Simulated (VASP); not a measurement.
A convergence study with VASP on Mo (bcc): a few settings are varied, all else stays as given below, so the limit is that of these other settings. The cell's lengths are 1 % over those of the tabulated start, so it is off equilibrium.

```
Mo
1.0
   -1.59075     1.59075     1.59075
    1.59075    -1.59075     1.59075
    1.59075     1.59075    -1.59075
Mo
1
Direct
  0.00000   0.00000   0.00000
```

These are PBE GGA, VASP's PBE PAW potentials (set 64) (plane waves; VASP) values and carry that method's errors. The last row used: ADDGRID = .TRUE., 500 eV cut-off, 18×18×18 Γ-centred mesh, first-order Methfessel-Paxton smearing of 0.10 eV, potentials Mo_sv.

| setting | E (eV/atom) | pressure (GPa) | plane waves |
|---|---|---|---|
| ADDGRID = unset, ENCUT = 200, PREC = Low | -10.6570 | -81.31 | 116 |
| ADDGRID = unset, ENCUT = 200, PREC = Normal | -10.6577 | ? | 116 |
| ADDGRID = .TRUE., ENCUT = 200, PREC = Normal | -10.6577 | -81.48 | 116 |
| ADDGRID = .TRUE., ENCUT = 200, PREC = Accurate | -10.6682 | -81.40 | 116 |
| ADDGRID = unset, ENCUT = 300, PREC = Low | -10.9289 | -4.78 | 201 |
| ADDGRID = unset, ENCUT = 300, PREC = Normal | -10.9297 | -4.94 | 201 |
| ADDGRID = .TRUE., ENCUT = 300, PREC = Normal | -10.9296 | -4.95 | 201 |
| ADDGRID = .TRUE., ENCUT = 300, PREC = Accurate | -10.9293 | -4.95 | 201 |
| ADDGRID = unset, ENCUT = 400, PREC = Low | -10.9273 | -5.29 | 321 |
| ADDGRID = unset, ENCUT = 400, PREC = Normal | -10.9280 | -5.45 | 321 |
| ADDGRID = .TRUE., ENCUT = 400, PREC = Normal | -10.9280 | -5.46 | 321 |
| ADDGRID = .TRUE., ENCUT = 400, PREC = Accurate | -10.9279 | -5.46 | 321 |
| ADDGRID = unset, ENCUT = 500, PREC = Low | -10.9293 | -4.44 | 420 |
| ADDGRID = unset, ENCUT = 500, PREC = Normal | -10.9296 | -4.52 | 420 |
| ADDGRID = .TRUE., ENCUT = 500, PREC = Normal | -10.9296 | -4.53 | 420 |
| ADDGRID = .TRUE., ENCUT = 500, PREC = Accurate | -10.9296 | -4.53 | 420 |

Question: What belongs in the gaps?

Answer: 
- ADDGRID = unset, ENCUT = 200, PREC = Normal, pressure (GPa): -81.44

Left out are rungs that failed or repeat a setting and relaxations that didn't move; long series are thinned to 24 rows.

The compound is Mo in the bcc structure. The cell was not relaxed at this level.
